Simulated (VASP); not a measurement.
Here is the system:

```
CELL_PARAMETERS angstrom
      1.50316    -2.60355     0.00000
      1.50316     2.60355     0.00000
      0.00000     0.00000     3.29222
ATOMIC_POSITIONS crystal
  Al 0.00000 0.00000 0.00000
  B  0.33333 0.66667 0.50000
  B  0.66667 0.33333 0.50000
```

Calculation: PBE GGA, VASP's PBE PAW potentials (set 64) (plane waves; VASP 6.6.1). Numerical set-up: 600 eV cut-off, 12×12×8 Γ-centred mesh, first-order Methfessel-Paxton smearing of 0.10 eV, potentials Al B.

Energy and stress use the plane-wave basis of the starting cell.

Problem. The ions, cell shape and volume at an external pressure of 15.0 GPa are relaxed. Which structure does the run end with?

Solution. 
```
CELL_PARAMETERS angstrom
      1.47336    -2.55194     0.00000
      1.47336     2.55194     0.00000
      0.00000     0.00000     3.19184
ATOMIC_POSITIONS crystal
  Al 0.00000 0.00000 0.00000
  B  0.33333 0.66667 0.50000
  B  0.66667 0.33333 0.50000
```
Space group P6/mmm (191), at a tolerance of 0.03 Å.

Problem. How do energy and volume change from the first to the last step?

Solution. The energy (σ→0) changes by +26.4 meV/atom and the volume by -6.9 %, in 9 ionic steps.

```
step  E(σ→0) (eV)  max force (eV/Å)  pressure (GPa)  volume (Å³)
----  -----------  ----------------  --------------  -----------
1        -17.2872             0.000            0.27        25.77
2        -17.0616             0.000           27.71        22.93
3        -17.2111             0.000           14.84        24.07
4        -17.2080             0.000           15.19        24.03
5        -17.2028             0.000           15.44        23.95
6        -17.2054             0.000           15.31        23.97
7        -17.2052             0.000           15.32        23.97
8        -17.2099             0.000           14.81        24.02
9        -17.2081             0.000           15.01        24.00
```

The compound is AlB2 in the AlB2 type structure. This run relaxes it under an external pressure of 15 GPa. Symmetry was kept, so distortions that lower it aren't found. The electron count is odd and the run is not spin-polarised, which forces a metal.
